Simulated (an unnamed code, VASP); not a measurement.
## Si (twisted silicene bilayer, 87.80 deg): VASP beside the unnamed code

Aim: how closely do two programs agree when they are given the same cell, functional and k mesh? The cell is taken from a series of runs on this material, whose earlier steps may have relaxed, scaled, displaced or heated it; both programs get it as it stands.

Program: the unnamed code. Level of theory: plane waves, with VASP 6.6.1 beside it; PBE with D4. Results are calculated unless marked as measured.

## 1. The starting structure

The cell holds 52 atoms: 52 Si. Its edges and angles: a = 13.917 Å, b = 13.917 Å, c = 16.170 Å, α = 90.0°, β = 90.0°, γ = 120.0°. It derives from Si (silicene). As first built, before any earlier steps moved the atoms or strained the cell (in the runner's words): silicene (a = 3.86 A) under silicene (a = 3.86 A), bilayer, commensurate cell of 13 unit cells a layer, twist 87.80 deg; facing atoms 3.29 A apart;; flat layers, displaced by a Gaussian of 0.01 A. Vacuum lies along c.

## 2. VASP: single point, PBE with D4, pair 1

With cell and atoms fixed, the geometry can't cause a difference; cores, projectors, grids and the points listed under the comparison can.

Lines of VASP's logs that name or quote its potential files are left out.

Input file INCAR:

```
SYSTEM = Si
PREC = Accurate
ENCUT = 400
EDIFF = 1E-06
NELM = 120
ISMEAR = -1
SIGMA = 0.025
LREAL = Auto
ALGO = Normal
GGA = PE
IVDW = 13
NBANDS = 144
LORBIT = 11
LWAVE = .FALSE.
LCHARG = .FALSE.
ISIF = 2
LASPH = .TRUE.
GGA_COMPAT = .FALSE.
KPAR = 4
```

Input file POSCAR:

```
Si
1.0
   13.9174000000      0.0000000000      0.0000000000
   -6.9587000000     12.0528200000      0.0000000000
    0.0000000000      0.0000000000     16.1700000000
Si
52
Direct
    0.1336700000      0.1948700000      0.4284200000
    0.1842900000      0.0571600000      0.4100000000
    0.2177300000      0.4910400000      0.4282000000
    0.2525700000      0.3608100000      0.3643400000
    0.2732100000      0.7822900000      0.4281800000
    0.3333800000      0.6667500000      0.3728400000
    0.3724300000      0.1135200000      0.4201000000
    0.4093100000      0.9702700000      0.4076000000
    0.4246700000      0.3995900000      0.4189700000
    0.4930800000      0.2869600000      0.3697700000
    0.5091000000      0.7268400000      0.4281500000
    0.5608000000      0.5906100000      0.4076200000
    0.6002700000      0.0248900000      0.4190600000
    0.6393600000      0.8918700000      0.3642300000
    0.6665400000      0.3333400000      0.4260100000
    0.7129200000      0.2060600000      0.3702200000
    0.7409400000      0.6276100000      0.4197800000
    0.7937900000      0.5068100000      0.3699200000
    0.8051100000      0.9387900000      0.4287100000
    0.8729000000      0.8157700000      0.4103000000
    0.8866700000      0.2589300000      0.4198800000
    0.9429200000      0.1270400000      0.4100600000
    0.9748400000      0.5753400000      0.4189800000
    0.0297000000      0.4391300000      0.4077700000
    0.0612900000      0.8664100000      0.4284800000
    0.1081400000      0.7473800000      0.3643200000
    0.2525800000      0.8917700000      0.6540700000
    0.2177700000      0.7266100000      0.5903800000
    0.3332500000      0.6665000000      0.6460000000
    0.2732500000      0.4909500000      0.5904100000
    0.5608700000      0.9701000000      0.6109400000
    0.5088300000      0.7820900000      0.5903800000
    0.1841500000      0.1269800000      0.6082600000
    0.1336100000      0.9386600000      0.5898900000
    0.4093700000      0.4390500000      0.6107600000
    0.3722700000      0.2588700000      0.5985800000
    0.6391300000      0.7472000000      0.6540800000
    0.6004500000      0.5751700000      0.5994100000
    0.8728800000      0.0570400000      0.6084100000
    0.8051400000      0.8662800000      0.5901400000
    0.4931400000      0.2060800000      0.6483200000
    0.4247300000      0.0249500000      0.5994900000
    0.7130400000      0.5067700000      0.6486500000
    0.6666800000      0.3333500000      0.5923500000
    0.9428400000      0.8156100000      0.6083800000
    0.8865800000      0.6274800000      0.5984700000
    0.7938000000      0.2869300000      0.6483900000
    0.7409700000      0.1132800000      0.5985500000
    0.0297800000      0.5905300000      0.6108900000
    0.9749700000      0.3995600000      0.5995000000
    0.1081500000      0.3605700000      0.6541800000
    0.0611900000      0.1947800000      0.5898200000
```

Input file KPOINTS:

```
Automatic mesh
0
Gamma
3 3 1
0 0 0
```

The projector-augmented-wave data sets are Si (PBE family, release 64).

Started as:

```
$ mpirun -np 8 vasp_std
```

Numbers of over 12 decimals in the logs are rounded to 6 here.

What it wrote:

```text
[banner, memory and clock lines left out]
running    8 mpi-ranks, on    1 nodes
[...]
|                                                                             |
|           W    W    AA    RRRRR   N    N  II  N    N   GGGG   !!!           |
|           W    W   A  A   R    R  NN   N  II  NN   N  G    G  !!!           |
|           W    W  A    A  R    R  N N  N  II  N N  N  G       !!!           |
|           W WW W  AAAAAA  RRRRR   N  N N  II  N  N N  G  GGG   !            |
|           WW  WW  A    A  R   R   N   NN  II  N   NN  G    G                |
|           W    W  A    A  R    R  N    N  II  N    N   GGGG   !!!           |
|                                                                             |
|     For optimal performance we recommend to set                             |
|       NCORE = 2 up to number-of-cores-per-socket                            |
|     NCORE specifies how many cores store one orbital (NPAR=cpu/NCORE).      |
|     This setting can greatly improve the performance of VASP for DFT.       |
|     The default, NCORE=1 might be grossly inefficient on modern             |
|     multi-core architectures or massively parallel machines. Do your        |
|     Unfortunately you need to use the default for GW and RPA                |
|     calculations (for HF NCORE is supported but not extensively tested      |
|     yet).                                                                   |
|                                                                             |

 LDA part: xc-table for (Slater+PW92), standard interpolation
 POSCAR, INCAR and KPOINTS ok, starting setup
[...]
entering main loop
       N       E                     dE             d eps       ncg     rms          rms(c)
DAV:   1     0.845856437196E+03    0.84586E+03   -0.57647E+04  1448   0.859E+02
DAV:   2    -0.162530785430E+03   -0.10084E+04   -0.96429E+03  1920   0.171E+02
DAV:   3    -0.255064403211E+03   -0.92534E+02   -0.90747E+02  1672   0.502E+01
DAV:   4    -0.258863553115E+03   -0.37991E+01   -0.37691E+01  2152   0.116E+01
[...]
DAV:  22    -0.252488099661E+03   -0.19609E-05   -0.88003E-08  1080   0.404E-04    0.118E-04
DAV:  23    -0.252488101504E+03   -0.18429E-05   -0.10176E-07  1120   0.365E-04    0.119E-04
DAV:  24    -0.252488102051E+03   -0.54706E-06   -0.41075E-08  1056   0.231E-04
   1 F= -.26790372E+03 E0= -.26788801E+03  d E =-.314122E-01
```

Hardware: 8 MPI ranks of Intel Xeon Platinum 8259CL at 2.50GHz (Skylake/Cascade Lake), shared host.

Parts of OUTCAR (step 2):

```text
  Edisp (eV):  -15.41561

  Total     -26.03885   -25.99848   -27.95642     0.00757    -0.00263    -0.00835
  in kB     -15.38068   -15.35683   -16.51335     0.00447    -0.00155    -0.00493
  external pressure =      -15.75 kB  Pullay stress =        0.00 kB

 POSITION                                       TOTAL-FORCE (eV/Angst)
 -----------------------------------------------------------------------------------
      0.50430      2.34873      6.92755         0.152903     -0.233365     -0.191686
      2.16708      0.68894      6.62970         0.156397      0.001161      0.499808
     -0.38676      5.91842      6.92399        -0.176850     -0.007377      0.042931
      1.00435      4.34878      5.89138         0.211612      0.034555      0.282378
     -1.64135      9.42880      6.92367         0.083165      0.157537      0.046097
      0.00007      8.03622      6.02882        -0.000141     -0.003157      0.327580
      4.39331      1.36824      6.79302        -0.176029     -0.214755      0.241746
     -1.05529     11.69449      6.59089         0.192810      0.119052      0.644061
      3.12968      4.81619      6.77474         0.030650      0.116474      0.543589
      4.86552      3.45868      5.97918        -0.134068      0.110759      0.328194
      2.02749      8.76047      6.92319         0.093012     -0.148493      0.045832
      3.69500      7.11852      6.59122         0.006269     -0.226680      0.645021
      8.18100      0.29999      6.77620        -0.116563     -0.027336      0.540667
      2.69197     10.74955      5.88960        -0.132842      0.164036      0.286734
[...]
-----------------------------------------------------------------------------------
    total drift:                               -0.001086     -0.001189      0.001113

  FREE ENERGIE OF THE ION-ELECTRON SYSTEM (eV)
  ---------------------------------------------------
  free  energy   TOTEN  =      -267.9037164731 eV

  energy  without entropy=     -267.8723042294  energy(sigma->0) =     -267.88801035

[... 3 further parts left out ...]
[key lines of the parts left out:]
E-fermi :  -0.5781
```

## 3. The unnamed code: single point, PBE with D4, pair 1

The unnamed code runs on its default PAW (the set named soft_2) files.

The same cell, functional, mesh and smearing now go to the unnamed code, which takes its cutoff from its data sets.

Input file input.yaml:

```yaml
crystal:
  lattice:
    - [13.9174, 0.0, 0.0]
    - [-6.9587, 12.05282, 0.0]
    - [0.0, 0.0, 16.17]
  atoms:
    - { symbol: Si, position: [0.13367, 0.19487, 0.42842] }
    - { symbol: Si, position: [0.18429, 0.05716, 0.41] }
    - { symbol: Si, position: [0.21773, 0.49104, 0.4282] }
    - { symbol: Si, position: [0.25257, 0.36081, 0.36434] }
    - { symbol: Si, position: [0.27321, 0.78229, 0.42818] }
    - { symbol: Si, position: [0.33338, 0.66675, 0.37284] }
    - { symbol: Si, position: [0.37243, 0.11352, 0.4201] }
    - { symbol: Si, position: [0.40931, 0.97027, 0.4076] }
    - { symbol: Si, position: [0.42467, 0.39959, 0.41897] }
    - { symbol: Si, position: [0.49308, 0.28696, 0.36977] }
    - { symbol: Si, position: [0.5091, 0.72684, 0.42815] }
    - { symbol: Si, position: [0.5608, 0.59061, 0.40762] }
    - { symbol: Si, position: [0.60027, 0.02489, 0.41906] }
    - { symbol: Si, position: [0.63936, 0.89187, 0.36423] }
    - { symbol: Si, position: [0.66654, 0.33334, 0.42601] }
    - { symbol: Si, position: [0.71292, 0.20606, 0.37022] }
    - { symbol: Si, position: [0.74094, 0.62761, 0.41978] }
    - { symbol: Si, position: [0.79379, 0.50681, 0.36992] }
    - { symbol: Si, position: [0.80511, 0.93879, 0.42871] }
    - { symbol: Si, position: [0.8729, 0.81577, 0.4103] }
    - { symbol: Si, position: [0.88667, 0.25893, 0.41988] }
    - { symbol: Si, position: [0.94292, 0.12704, 0.41006] }
    - { symbol: Si, position: [0.97484, 0.57534, 0.41898] }
    - { symbol: Si, position: [0.0297, 0.43913, 0.40777] }
    - { symbol: Si, position: [0.06129, 0.86641, 0.42848] }
    - { symbol: Si, position: [0.10814, 0.74738, 0.36432] }
    - { symbol: Si, position: [0.25258, 0.89177, 0.65407] }
    - { symbol: Si, position: [0.21777, 0.72661, 0.59038] }
    - { symbol: Si, position: [0.33325, 0.6665, 0.646] }
    - { symbol: Si, position: [0.27325, 0.49095, 0.59041] }
    - { symbol: Si, position: [0.56087, 0.9701, 0.61094] }
    - { symbol: Si, position: [0.50883, 0.78209, 0.59038] }
    - { symbol: Si, position: [0.18415, 0.12698, 0.60826] }
    - { symbol: Si, position: [0.13361, 0.93866, 0.58989] }
    - { symbol: Si, position: [0.40937, 0.43905, 0.61076] }
    - { symbol: Si, position: [0.37227, 0.25887, 0.59858] }
    - { symbol: Si, position: [0.63913, 0.7472, 0.65408] }
    - { symbol: Si, position: [0.60045, 0.57517, 0.59941] }
    - { symbol: Si, position: [0.87288, 0.05704, 0.60841] }
    - { symbol: Si, position: [0.80514, 0.86628, 0.59014] }
    - { symbol: Si, position: [0.49314, 0.20608, 0.64832] }
    - { symbol: Si, position: [0.42473, 0.02495, 0.59949] }
    - { symbol: Si, position: [0.71304, 0.50677, 0.64865] }
    - { symbol: Si, position: [0.66668, 0.33335, 0.59235] }
    - { symbol: Si, position: [0.94284, 0.81561, 0.60838] }
    - { symbol: Si, position: [0.88658, 0.62748, 0.59847] }
    - { symbol: Si, position: [0.7938, 0.28693, 0.64839] }
    - { symbol: Si, position: [0.74097, 0.11328, 0.59855] }
    - { symbol: Si, position: [0.02978, 0.59053, 0.61089] }
    - { symbol: Si, position: [0.97497, 0.39956, 0.5995] }
    - { symbol: Si, position: [0.10815, 0.36057, 0.65418] }
    - { symbol: Si, position: [0.06119, 0.19478, 0.58982] }
kpoints:
  mp_grid: { grid: [3, 3, 1] }
hamiltonian:
  xc: pbe
  dispersion: d4
scf:
  occupations: { method: fermi_dirac, width: 0.025 }
output:
  forces: true
  eigenvalues: true
```

Started as:

```
$ dft run input.yaml --threads 4 --pin off --max-ram 15872MiB --backend cpu --events-out ev --progress --plain --runs-dir out
```

What it wrote:

```text
Engine: dft, aarch64-unknown-linux-gnu
Pseudopotentials: kind: paw
Pseudopotential: Si, paw, valence charge 4, recommended cutoff 420 eV (normal), Si.paw
Functional definition: PBE
  parameter kappa = 0.804
  parameter beta = 0.066725
  exchange = pbe_x(kappa = kappa, mu = beta*pi^2/3)
  correlation = pbe_c(beta = beta)
Crystal: 52 atoms, lattice volume = 2712.419 Å³
Basis set: ecut = 420 eV, 53041 PW (Γ), exchange–correlation on 192×192×240 points (8 copies of the dense FFT grid, shifted against one another)
Bands: 156, of which v1, the nominal top of the filled ones, is band 104 counted from 1 (103 counted from 0)
Symmetry: 1 space group operations
Space group: P1 (ITA 1), of the structure as read, at distance tolerance 1.4e-4 Å
k-points: 5 of 9 (time reversal used)
Non-local potential: Si, projectors of the file, l = 0: 2, l = 1: 2, l = 2: 2
PAW form: soft (Blöchl's): semilocal exchange-correlation on the pseudo side does not see the compensation charge
PAW one-centre angular grid: Si, 110 points (default); XC on 64 Gauss nodes
Initial density: superposition of atomic densities (neutral atoms: chi_scale 0, normalization atom), corrected by the library's trained network
Initial wavefunctions: pseudopotential atomic-orbital guess
Functional: x = pbe(κ = 0.804, μ = 0.219515), c = pbe(β = 0.066725)
SCF iter   1: F=—  HF=-33048.127320 eV  |F-HF|=—  |Δ(HF+E_count)|=         —  Δρ=2.73e-3  dr2=1.14e0  ethr=1.77e-3  ⟨swp⟩=7.6  Hψ=4215  notcnv=0  defer=124
preconditioner: auto → LDOS  [insulator: Δε(μ)=0.127 eV  Ē_g=6.962 eV  σ=0.025 eV  W_gap=0.82  n_scr=236 (ndim 8)  ℏωp=10.3 eV  f_vac=0.483  D(μ)=5.56/eV (n_scr^D=8)  ε∞_Penn≈3.2  β→1.0]
SCF iter   2: F=—  HF=-33048.169449 eV  |F-HF|=—  |Δ(HF+E_count)|=   4.21e-2  Δρ=2.42e-3  dr2=1.59e0  ethr=5.50e-4  ⟨swp⟩=3.0  Hψ=1340  notcnv=0  defer=205
SCF iter   3: F=—  HF=-33047.985570 eV  |F-HF|=—  |Δ(HF+E_count)|=   1.84e-1  Δρ=3.92e-4  dr2=2.74e-2  ethr=5.50e-4  ⟨swp⟩=3.0  Hψ=962  notcnv=0  defer=205
SCF iter   4: F=—  HF=-33047.984167 eV  |F-HF|=—  |Δ(HF+E_count)|=   1.40e-3  Δρ=1.30e-4  dr2=1.49e-3  ethr=1.32e-5  ⟨swp⟩=2.0  Hψ=1147  notcnv=0  defer=205
SCF iter   5: F=—  HF=-33047.984188 eV  |F-HF|=—  |Δ(HF+E_count)|=   2.11e-5  Δρ=5.05e-5  dr2=1.68e-4  ethr=7.16e-7  ⟨swp⟩=2.0  Hψ=971  notcnv=0  defer=25
automatic band count: iteration 5 solves 120 bands in place of 156: the levels show a gap, and the empty bands left out lie too high to hold charge; the band table lists the bands solved (type scf.n_extra_bands for more)
SCF iter   6: F=—  HF=-33047.984249 eV  |F-HF|=—  |Δ(HF+E_count)|=   6.12e-5  Δρ=2.08e-5  dr2=4.44e-5  ethr=8.08e-8  ⟨swp⟩=2.0  Hψ=980  notcnv=0  defer=25
SCF iter   7: F=—  HF=-33047.984442 eV  |F-HF|=—  |Δ(HF+E_count)|=   1.93e-4  Δρ=7.62e-6  dr2=4.96e-6  ethr=2.14e-8  ⟨swp⟩=2.0  Hψ=1110  notcnv=0  defer=25
SCF iter   8: F=—  HF=-33047.984444 eV  |F-HF|=—  |Δ(HF+E_count)|=   1.47e-6  Δρ=2.96e-6  dr2=9.73e-7  ethr=2.39e-9  ⟨swp⟩=2.0  Hψ=980  notcnv=0  defer=25
SCF iter   9: F=-33047.984444 eV  HF=-33047.984444 eV  |F-HF|=1.19e-9  |Δ(HF+E_count)|=   2.49e-7  Δρ=1.05e-6  dr2=9.81e-8  ethr=4.81e-11  ⟨swp⟩=14.0  Hψ=3456  notcnv=0
WARN: dispersion: an atom stands within reach of a switch of its C6 between two reference coordination numbers of its element: through that C6 alone, e_disp changes by 0.025 eV or more while the distances to its neighbours run over a stretch of 0.05 Å that contains this geometry (sites counted from 0 in the run's list of atoms or, in a supercell that it derives, in that cell's: here a list of 52) — site 0 (Si): coordination number 3.286 (about 3.14 to 3.43 with every neighbour 0.05 Å farther or nearer), switch near 3.234 between the references 3.667 (weight 0.63) and 2.800 (weight 0.37), e_disp changing by some 0.04 eV; [rest of the remark cut]
SCF 1 converged in 9 iterations: F = -33047.984444 eV  dr2 = 9.81e-8
  greatest PAW one-centre occupation: 0.670 electrons in one spin orbital (limit 2), on the Si atom at site 13 (counted from 0), in its partial waves of l = 0
SCF converged after 9 iterations
Free energy (F): -33047.984444 eV
Harris-Foulkes:  -33047.984444 eV  (|F-HF|=1.19e-9)
Internal energy: -33047.953014 eV  (E = F + TS)
E sigma→0 (E₀):  -33047.968729 eV
Entropy (-TS):   -0.031430 eV (-0.604 meV/atom)
Fermi energy:    -0.420271 eV
--- Per-component energies (eV) ---
  E_band       = -1086.093170
  E_kinetic    = 2002.012400
  E_local      = -25060.258636  (includes V_loc(G=0)·N_el)
  E_nonlocal   = 1344.215949
  E_hartree    = 11553.648925
  E_xc         = -2821.604265
  E_vxc        = -2363.777887  (∫ρ·V_xc dr)
  E_paw        = -26650.509359  (= ΣΔE_a)
  E_vpaw       = -115.580344  (= ΣTr[D̂ρ^β])
  E_aug_tail   = 0.000339  (compensation charges beyond the density's cutoff)
  E_ewald      = 6599.963757
  E_disp       = -15.422125  (pairwise vdW)
  E_smearing   = -0.031430  (= −TS)
  E_closure    = 0.000000  (closes the sum)
  Σ components = -33047.984444   (vs F -33047.984444, Δ=0.00e0)
--- Forces (eV/Å), atoms counted from 1 ---
  atom   1  Si     0.15391283    -0.23076948    -0.18964452
  atom   2  Si     0.15604289     0.00271207     0.49309971
  atom   3  Si    -0.17467673    -0.00763054     0.04949471
  atom   4  Si     0.21081280     0.03498618     0.27216572
  atom   5  Si     0.08172425     0.15595956     0.05255765
  atom   6  Si    -0.00019962    -0.00322772     0.31878974
  atom   7  Si    -0.17421092    -0.21288800     0.24721028
  atom   8  Si     0.19383444     0.11779425     0.63906591
  atom   9  Si     0.03069633     0.11471378     0.55035775
  atom  10  Si    -0.13483369     0.11222086     0.31815305
  atom  11  Si     0.09249543    -0.14641820     0.05226096
  atom  12  Si     0.00512197    -0.22702101     0.63985509
  atom  13  Si    -0.11531985    -0.02663388     0.54734957
  atom  14  Si    -0.13246468     0.16361707     0.27627794
  atom  15  Si     0.00073231    -0.00187420     0.35476673
  atom  16  Si    -0.02626267    -0.17200273     0.31895954
  atom  17  Si    -0.09088158     0.26041515     0.25149962
  atom  18  Si     0.16291068     0.06258844     0.31787411
  atom  19  Si     0.11970505     0.24872586    -0.19712501
  atom  20  Si    -0.07376380    -0.13701403     0.49354904
  atom  21  Si     0.26589633    -0.05382791     0.24974043
  atom  22  Si    -0.08432699     0.13545388     0.48962533
  atom  23  Si     0.08576860    -0.08814861     0.55137650
  atom  24  Si    -0.19737674     0.11501685     0.64093161
[...]
atom  45  Si     0.07536604    -0.13590115    -0.49468697
  atom  46  Si     0.09484780     0.25584994    -0.24942043
  atom  47  Si     0.13624333     0.11042139    -0.31653736
  atom  48  Si     0.18001068    -0.20882582    -0.25099806
  atom  49  Si    -0.00893149    -0.22256229    -0.63748660
  atom  50  Si    -0.02867804     0.11140789    -0.55015733
  atom  51  Si    -0.21072960     0.03404781    -0.27496476
  atom  52  Si    -0.15464529    -0.22861998     0.19311312
  max |Σ_I F_I| component: 8.12e-6 eV/Å
--- Band table (eV; the first three rows and the last of 5) ---
  k-point 0: bands = [... 100 lower, -1.0313, -0.7763, -0.6173, -0.6153, -0.1785, -0.1772, 0.0147, 0.0651, ... 12 higher]
  k-point 1: bands = [... 100 lower, -0.9331, -0.7821, -0.5594, -0.5293, -0.3678, -0.2827, -0.1932, 0.1133, ... 12 higher]
  k-point 2: bands = [... 100 lower, -0.9330, -0.7816, -0.5599, -0.5301, -0.3675, -0.2820, -0.1930, 0.1127, ... 12 higher]
  k-point 4: bands = [... 100 lower, -0.9333, -0.7812, -0.5606, -0.5302, -0.3682, -0.2813, -0.1926, 0.1130, ... 12 higher]
```

Elapsed: 77 s, on 4 threads of Arm Neoverse V1, shared host; peak memory 7.1 GiB.

Reading the cycles: dr2 is the Hartree energy of the density residual (eV), the measure of convergence; HF is the Harris–Foulkes estimate of the energy, which meets the free energy F at convergence.

## 4. Side by side

Known differences besides the potentials themselves: the cutoff is 420 eV in the unnamed code and 400 eV in VASP (PREC = Accurate, projectors in real space). Total energies have different zeros and are not compared.

Forces on 10 of the 52 atoms, those with the largest forces and the largest differences (eV/Å; atoms numbered as in POSCAR):

```csv
atom,"unnamed code x, y, z","VASP x, y, z"
Si8,"0.194, 0.118, 0.639","0.193, 0.119, 0.644"
Si12,"0.005, -0.227, 0.640","0.006, -0.227, 0.645"
Si14,"-0.132, 0.164, 0.276","-0.133, 0.164, 0.287"
Si23,"0.086, -0.088, 0.551","0.087, -0.089, 0.545"
Si24,"-0.197, 0.115, 0.641","-0.198, 0.114, 0.646"
Si31,"-0.195, 0.116, -0.638","-0.194, 0.117, -0.643"
Si35,"0.201, 0.111, -0.642","0.202, 0.110, -0.648"
Si37,"0.075, -0.197, -0.273","0.076, -0.197, -0.284"
Si43,"-0.163, 0.063, -0.320","-0.162, 0.063, -0.330"
Si49,"-0.009, -0.223, -0.637","-0.010, -0.222, -0.643"
```

The forces differ by 4.3 meV/Å r.m.s., which is 1.7 % of the r.m.s. force of 0.254 eV/Å (both taken over all components). Our record labels this cell a metal in VASP alone; each run is judged by its own test, so with a small gap or wide smearing the label says little about the levels. Where the cell holds vacuum, a pressure given here is an average over it and none of the material.

(Continued in part 2 of 3.)

[Lines on the potential files, build, host, timing and source positions are cut from VASP's logs without a mark.]

[Logs are printed without paths, hosts, clocks, repeated set-up lines and the standing remarks that a program may print on its own settings, such as how far it seeks lower states.]

[Hosts, paths, dates, database ids (printed as entryN), source tags and the programs' standing remarks are cut or masked in the printed files.]

[VASP runs that did not converge can be left out without a line of their own.]
